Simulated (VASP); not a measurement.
# Cd4TeO3 (P4/mmm) in VASP: relaxation of cell and atoms with PBE

Aim: the relaxation of cell and atoms of Cd4TeO3 with PBE.

All numbers are computed with VASP 6.6.1; they aren't measurements. Logs are shortened: lines on timing, memory, paths and dates and some standing lists are left out, and cuts for length are marked.

## Step 1: The crystal as given

The structure is tetragonal, space group P4/mmm (No. 123). The conventional cell has a = 3.892 Å, b = 3.892 Å, c = 9.211 Å, α = 90.00°, β = 90.00°, γ = 90.00°. Around Cd (site symmetry 2mm) lie 4 O at 2.22 to 2.43 Å. Te (site symmetry 4/mmm) has 8 O at 3.45 Å and 8 Cd at 3.70 Å and 4 Te at 3.89 Å as nearest neighbours. O (site symmetry 4mm) has 4 Cd at 2.22 Å as nearest neighbours. Around O (site symmetry 4/mmm) lie 8 Cd at 2.43 Å.

The cell was built by a generator and needn't be a form met in nature.

## Step 2: Relaxation of cell and atoms, PBE

The input, INCAR:

```
SYSTEM = Cd4TeO3
  PREC = Normal
  ENCUT = 520
  EDIFF = 1E-4
  ISMEAR = 0
  SIGMA = 0.15
  LREAL = .False.
  LASPH = .True.
  NELM = 60
  ALGO = Fast
  ISIF = 3
  LWAVE = .False.
  LCHARG = .False.
  GGA = PE
  IBRION = 2
  NSW = 24
  EDIFFG = -0.08
```

The input, KPOINTS:

```
regular mesh
0
Gamma
  4 4 2
  0 0 0
```

The input, POSCAR:

```
Cd4TeO3
1.0
    3.8923058800      0.0000000000      0.0000000000
    0.0000000000      3.8923058800      0.0000000000
    0.0000000000      0.0000000000      9.2113648900
Cd Te O
4 1 3
Direct
    0.0000000000      0.5000000000      0.8414371600
    0.5000000000      0.0000000000      0.1585628400
    0.0000000000      0.5000000000      0.1585628400
    0.5000000000      0.0000000000      0.8414371600
    0.5000000000      0.5000000000      0.5000000000
    0.0000000000      0.0000000000      0.7256186600
    0.0000000000      0.0000000000      0.2743813400
    0.5000000000      0.5000000000      0.0000000000
```

Potentials or basis: VASP PAW PBE potentials, release 64 (Cd, Te, O).

Command:

```sh
$ cat potpaw_PBE.64/Cd/POTCAR potpaw_PBE.64/Te/POTCAR potpaw_PBE.64/O/POTCAR > POTCAR
$ mpirun -np 1 vasp_std > vasp.out
```

OUTCAR:

```text
SYSTEM = Cd4TeO3
   PREC = Normal
   ENCUT = 520
   EDIFF = 1E-4
   ISMEAR = 0
   LREAL = .False.
   LASPH = .True.
   NELM = 60
   ISIF = 3
   GGA = PE
   IBRION = 2
   NSW = 24
   EDIFFG = -0.08

 ion  position               nearest neighbor table
   1  0.000  0.500  0.841-   6 2.22   6 2.22   8 2.43   8 2.43   4 2.75   4 2.75   4 2.75   4 2.75
                             3 2.92   5 3.70   5 3.70
   2  0.500  0.000  0.159-   7 2.22   7 2.22   8 2.43   8 2.43   3 2.75   3 2.75   3 2.75   3 2.75
                             4 2.92   5 3.70   5 3.70
   3  0.000  0.500  0.159-   7 2.22   7 2.22   8 2.43   8 2.43   2 2.75   2 2.75   2 2.75   2 2.75
                             1 2.92   5 3.70   5 3.70
   4  0.500  0.000  0.841-   6 2.22   6 2.22   8 2.43   8 2.43   1 2.75   1 2.75   1 2.75   1 2.75
                             2 2.92   5 3.70   5 3.70
   5  0.500  0.500  0.500-   1 3.70   2 3.70   3 3.70   4 3.70   2 3.70   4 3.70   1 3.70   3 3.70

   6  0.000  0.000  0.726-   1 2.22   4 2.22   1 2.22   4 2.22
   7  0.000  0.000  0.274-   2 2.22   3 2.22   3 2.22   2 2.22
   8  0.500  0.500  0.000-   1 2.43   2 2.43   3 2.43   4 2.43   2 2.43   4 2.43   1 2.43   3 2.43

  LATTYP: Found a simple tetragonal cell.
 ALAT       =     3.8923058800
 C/A-ratio  =     2.3665572989

  Lattice vectors:

 A1 = (   3.8923058800,   0.0000000000,   0.0000000000)
 A2 = (   0.0000000000,   3.8923058800,   0.0000000000)
 A3 = (   0.0000000000,   0.0000000000,   9.2113648900)

Analysis of symmetry for initial positions (statically):
=====================================================================
 Subroutine PRICEL returns:
 Original cell was already a primitive cell.

 Routine SETGRP: Setting up the symmetry group for a
 simple tetragonal supercell.

 Subroutine GETGRP returns: Found 16 space group operations
 (whereof 16 operations were pure point group operations)
 out of a pool of 16 trial point group operations.

The static configuration has the point symmetry D_4h.

Analysis of symmetry for dynamics (positions and initial velocities):
=====================================================================
 Subroutine PRICEL returns:
 Original cell was already a primitive cell.

 Routine SETGRP: Setting up the symmetry group for a
 simple tetragonal supercell.

 Subroutine GETGRP returns: Found 16 space group operations
 (whereof 16 operations were pure point group operations)
 out of a pool of 16 trial point group operations.

The dynamic configuration has the point symmetry D_4h.

 Subroutine INISYM returns: Found 16 space group operations
 (whereof 16 operations are pure point group operations),
 and found     1 'primitive' translations

----------------------------------------------------------------------------------------

                                     Primitive cell
[... 113 lines left out ...]
  Thomas-Fermi vector in A             =   2.443377
   LORBIT       =      0    0 simple, 1 ext, 2 COOP (PROOUT), +10 PAW based schemes
   GGA     = PE    functional components
   LHFCALC =     F    Hartree Fock is set to
   AEXX    =    0.0000 exact exchange contribution
   IVDW    =     0    specifies the selected vdW correction
   LEPSILON=     F    determine dielectric tensor
   LRPA    =     F    only Hartree local field effects (RPA)
 conjugate gradient relaxation of ions
 non-spin polarized calculation
 RMM-DIIS sequential band-by-band and
 Gauss-broadening in eV      SIGMA  =   0.15
  energy-cutoff  :      520.00
  volume of cell :      139.55
 maximum number of plane-waves:      3788
   NGX = 15   NGY = 15   NGZ = 35

--------------------------------------- Ionic step        1  -------------------------------------------

 number of electron      72.0000060 magnetization

 Free energy of the ion-electron system (eV)
  ---------------------------------------------------
  ext. energy  EPLUGINS =         0.00000000
  ---------------------------------------------------
  free energy    TOTEN  =       -22.21124842 eV

  energy without entropy =      -22.16946427  energy(sigma->0) =      -22.19035634

------------------------ aborting loop because EDIFF is reached ----------------------------------------

  FORCE on cell =-STRESS in cart. coord.  units (eV):
  Direction    XX          YY          ZZ          XY          YZ          ZX
  --------------------------------------------------------------------------------------
  -------------------------------------------------------------------------------------
  Total       14.7718751     14.7718751      2.9600448      0.0000000      0.0000000     -0.0000000
  in kB      169.5931473    169.5931473     33.9837234      0.0000000      0.0000000     -0.0000000
  external PRESSURE =     124.3900060 kB  Pullay stress =       0.0000000 kB
[... 107 lines left out ...]
  FREE ENERGIE OF THE ION-ELECTRON SYSTEM (eV)
  ---------------------------------------------------
  free  energy   TOTEN  =       -23.1996817294 eV

  energy  without entropy=      -23.1627676691  energy(sigma->0) =      -23.18122470

 E-fermi :   2.2880     XC(G=0):  -9.9713

 val. band max:        2.2518037753   @ k =   0.2500   0.0000   0.0000
 cond. band min:       2.3623383004   @ k =   0.0000   0.0000   0.5000
 fundamental gap:      0.1105345251
 Fermi energy:         2.2879743063

 k-point     1 :       0.0000    0.0000    0.0000
  band No.  band energies     occupation
      1     -15.7776      2.00000
      2     -15.4556      2.00000
      3     -15.4402      2.00000
      4      -7.8989      2.00000
      5      -7.0924      2.00000
      6      -7.0385      2.00000
[... 541 lines left out ...]
     42       5.5365      0.00000
     43       5.5365      0.00000

[... ionic steps 4 to 19 ...]

--------------------------------------- Ionic step       20  -------------------------------------------

 number of electron      71.9999867 magnetization

------------------------ aborting loop because EDIFF is reached ----------------------------------------
[... 79 lines left out ...]
--------------------------------------- Ionic step       22  -------------------------------------------

 number of electron      71.9999869 magnetization

 Free energy of the ion-electron system (eV)
  ---------------------------------------------------
  ext. energy  EPLUGINS =         0.00000000
  ---------------------------------------------------
  free energy    TOTEN  =       -25.37921013 eV

  energy without entropy =      -25.36819791  energy(sigma->0) =      -25.37370402

 E-fermi :   2.4916     XC(G=0): -10.3463

 val. band max:        2.4008200249   @ k =   0.5000   0.0000   0.0000
 cond. band min:       2.9887085882   @ k =   0.5000   0.0000   0.0000
 fundamental gap:      0.5878885633
 Fermi energy:         2.4916459459

 k-point     1 :       0.0000    0.0000    0.0000
  band No.  band energies     occupation
      1     -15.3210      2.00000
      2     -15.1824      2.00000
      3     -14.0083      2.00000
      4      -8.1440      2.00000
      5      -6.0524      2.00000
      6      -6.0065      2.00000
[... 576 lines left out ...]
  FREE ENERGIE OF THE ION-ELECTRON SYSTEM (eV)
  ---------------------------------------------------
  free  energy   TOTEN  =       -25.3792101297 eV

  energy  without entropy=      -25.3681979064  energy(sigma->0) =      -25.37370402

 reached required accuracy - stopping structural energy minimisation
```

CONTCAR:

```text
Cd4TeO3
   1.00000000000000
     4.4087985021326315    0.0000000000000000   -0.0000000000000000
     0.0000000000000000    4.4087985021326315    0.0000000000000000
     0.0000000000000000   -0.0000000000000000    7.5769626351257990
  Cd              Te              O
     4     1     3
Direct
     0.0000000000000000    0.5000000000000000    0.7957208126255202
     0.5000000000000000    0.0000000000000000    0.2042791873744801
     0.0000000000000000    0.5000000000000000    0.2042791873744801
     0.5000000000000000    0.0000000000000000    0.7957208126255202
     0.5000000000000000    0.5000000000000000    0.5000000000000000
     0.0000000000000000    0.0000000000000000    0.7947144246566665
     0.0000000000000000    0.0000000000000000    0.2052855753433331
     0.5000000000000000    0.5000000000000000    0.0000000000000000

  0.00000000E+00  0.00000000E+00  0.00000000E+00
  0.00000000E+00  0.00000000E+00  0.00000000E+00
  0.00000000E+00  0.00000000E+00  0.00000000E+00
  0.00000000E+00  0.00000000E+00  0.00000000E+00
  0.00000000E+00  0.00000000E+00  0.00000000E+00
  0.00000000E+00  0.00000000E+00  0.00000000E+00
  0.00000000E+00  0.00000000E+00  0.00000000E+00
  0.00000000E+00  0.00000000E+00  0.00000000E+00
```

Wall time 4.3 min (1 thread of Intel Xeon 6975P-C (Granite Rapids), shared host); peak memory 0.23 GiB.

What came out:

| Quantity | Value |
| --- | --- |
| Free energy | -25.3792 eV |
| Relaxed volume | 18.41 Å³/atom |
| Relaxed cell | a = 4.409 Å, b = 4.409 Å, c = 7.577 Å, α = 90.00°, β = 90.00°, γ = 90.00° |
| Space group after relaxing (to 0.05 Å) | P4/mmm (No. 123) |
| Energy gained by relaxing | 396.0 meV/atom |
| Ionic steps | 22 |
| Pressure after relaxing | -0.1 GPa |
| Largest force after relaxing | 0.079 eV/Å |
| Band gap on the k mesh | none (metal or under the smearing width) |

Forces in eV/Å, atoms in the order of the input:
```
Cd   0.000  0.000 -0.053
Cd   0.000  0.000  0.053
Cd   0.000  0.000  0.053
Cd   0.000  0.000 -0.053
Te   0.000  0.000  0.000
O    0.000  0.000  0.079
O    0.000  0.000 -0.079
O    0.000  0.000  0.000
```

The path:
| step | energy change (eV) | largest force (eV/Å) | pressure (GPa) | volume (Å³) |
| --- | --- | --- | --- | --- |
| 1 | 0.0000 | 0.9713 | 12.44 | 139.55 |
| 2 | -0.9017 | 1.4608 | -4.95 | 168.48 |
| 3 | -0.9884 | 1.2371 | -2.06 | 160.79 |
| 4 | -1.3723 | 0.9040 | -1.80 | 159.76 |
| 5 | -2.2389 | 0.8401 | -1.56 | 155.68 |
| 6 | -2.3126 | 0.4079 | -2.36 | 142.78 |
| 7 | -2.7460 | 0.8486 | -2.53 | 151.33 |
| 8 | -2.8741 | 0.4177 | -3.13 | 147.36 |
| 9 | -2.7936 | 0.5063 | 7.80 | 134.30 |
| 10 | -3.0151 | 0.1503 | 1.32 | 141.42 |
| 11 | -3.1333 | 0.1706 | 0.55 | 145.30 |
| 12 | -3.1439 | 0.1778 | -0.03 | 147.39 |
| 13 | -3.1444 | 0.1772 | -0.18 | 147.19 |
| 14 | -3.1425 | 0.1741 | 0.02 | 146.25 |
| 15 | -3.1446 | 0.1757 | -0.13 | 146.92 |
| 16 | -3.1530 | 0.1625 | 0.14 | 146.63 |
| 17 | -3.1610 | 0.1313 | 0.77 | 145.99 |
| 18 | -3.1648 | 0.1146 | 0.45 | 146.49 |
| 19 | -3.1671 | 0.0878 | -0.20 | 147.36 |
| 20 | -3.1671 | 0.0941 | -0.15 | 147.27 |
| 21 | -3.1672 | 0.0846 | -0.08 | 147.30 |
| 22 | -3.1680 | 0.0794 | -0.14 | 147.28 |

Final structure:
```xyz
8
Lattice="4.4088 0.0000 0.0000 0.0000 4.4088 0.0000 0.0000 0.0000 7.5770" Properties=species:S:1:pos:R:3 pbc="T T T"
Cd    0.0000    2.2044    6.0291
Cd    2.2044    0.0000    1.5478
Cd    0.0000    2.2044    1.5478
Cd    2.2044    0.0000    6.0291
Te    2.2044    2.2044    3.7885
O     0.0000    0.0000    6.0215
O     0.0000    0.0000    1.5554
O     2.2044    2.2044    0.0000
```

Caveat: the k mesh is coarse (spacing up to 0.40 Å⁻¹), so the values aren't converged; the relaxation stopped at a loose force limit of 0.08 eV/Å, so its end isn't a converged minimum. The run has no spin-orbit coupling, so splittings on Te are missing.
